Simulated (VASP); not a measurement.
Al, 4 atoms in the cell. Symmetry: P6_3/mmc, No. 194, hexagonal system. The conventional cell has a = 2.648 Å, b = 2.648 Å, c = 8.608 Å, α = 90.00°, β = 90.00°, γ = 120.00°. Around Al (site symmetry -3m) lie 12 Al at 2.64 to 2.65 Å. Around Al (site symmetry -6m2) lie 12 Al at 2.64 to 2.65 Å. This isn't the form of Al at room conditions, which is fcc.

| Property | Result |
| --- | --- |
| Program | VASP 6.6.1 |
| Task | relaxation of cell and atoms |
| Functional | PBE |
| Potentials or basis | VASP PAW PBE potentials, release 64 (Al) |
| Cutoff | 600 eV |
| k mesh | 14 × 14 × 4 |
| Occupations | fermi-dirac, width 0.08 eV |
| Spin | no spin polarisation |
| Target pressure | 30 GPa |
| Dipole correction | no |
| Further INCAR settings | ALGO = Normal; EDIFF = 1e-06; IBRION = 2; EDIFFG = -0.005; NSW = 60; ISIF = 3 |
| Target pressure | 30 GPa |

Potentials or basis: VASP PAW PBE potentials, release 64 (Al).

Launch:

```console
$ cat potpaw_PBE.64/Al/POTCAR > POTCAR
$ mpirun -np 1 vasp_std > vasp.out
```

Hardware: 1 thread of AMD EPYC 9R45 96-Core Processor (Zen 5), with other jobs on the host.

Problem. Estimate the wall time of this run.

Solution. Run time: 73 s on 1 thread of AMD EPYC 9R45 96-Core Processor (Zen 5), with other jobs on the host, peak memory 0.17 GiB. Counts: scf iterations 32, k points 72, ion steps 8.
